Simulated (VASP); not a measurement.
Method: PBEsol GGA, VASP's PBE PAW potentials (set 64) (plane waves; VASP).

The input files of a VASP run:

File KPOINTS:
```
Regular mesh
0
Gamma
 17 17 17
0 0 0
```

**POSCAR**
```
V
1
   -1.4679217903     1.4679217903     1.4679217903
    1.4679217903    -1.4679217903     1.4679217903
    1.4679217903     1.4679217903    -1.4679217903
V
1
Direct
  0.0000000000   0.0000000000   0.0000000000
```

INCAR:
```
# general
SYSTEM  = V
PREC    = Accurate
ENCUT   = 500   # plane-wave cut-off (eV)
LREAL   = F
LASPH   = T

# electronic loop
EDIFF   = 1E-6
NELM    = 100   # most electronic steps
ALGO    = Normal
LMAXMIX = 4   # l cut-off of mixed one-centre charges

# smearing
ISMEAR  = 1   # Methfessel-Paxton
SIGMA   = 0.1   # width (eV)

# functional
GGA     = PS   # PBEsol

# ions
IBRION  = 2   # conjugate gradients
NSW     = 40   # most ionic steps
ISIF    = 3   # ions, shape and volume
EDIFFG  = -0.02   # ionic stop
PSTRESS = 100

# output
LWAVE   = F
LCHARG  = F
```

POTCAR, in this order: V_sv (PBE.64 set). Program: vasp_std.

Energy and stress use the plane-wave basis of the starting cell.

Q: What does the run give for the energy per atom (σ→0), volume per atom, band gap (on the k-mesh)?

A: 
| Item | Value |
|---|---|
| energy per atom (σ→0) | -927.6 kJ/mol of atoms |
| band gap (on the k-mesh) | none (metal, semimetal or under 0.01 eV) |
| volume per atom | 12.37 Å^3/atom |

**OSZICAR**
```
...
DAV:   1    -0.990451289676E+01   -0.33057E+00   -0.63300E+00  3300   0.460E+01    0.621E+00
DAV:   2    -0.961818645248E+01    0.28633E+00   -0.12516E+00  3310   0.165E+01    0.105E+00
DAV:   3    -0.961518033620E+01    0.30061E-02   -0.35981E-03  3300   0.846E-01    0.628E-01
DAV:   4    -0.961388320197E+01    0.12971E-02   -0.28982E-03  3304   0.740E-01    0.591E-02
DAV:   5    -0.961389398950E+01   -0.10788E-04   -0.63491E-05  3348   0.121E-01    0.133E-02
DAV:   6    -0.961389168429E+01    0.23052E-05   -0.94942E-06  3310   0.445E-02    0.985E-04
DAV:   7    -0.961389156789E+01    0.11640E-06   -0.57732E-08  1650   0.360E-03
   3 F= -.88416504E+01 E0= -.88414800E+01  d E =-.457245E-02
```

The compound is V in the bcc structure. This run relaxes it under an external pressure of 10 GPa. Symmetry was kept, so distortions that lower it aren't found. The run is not spin-polarised, so no magnetic state was tried.
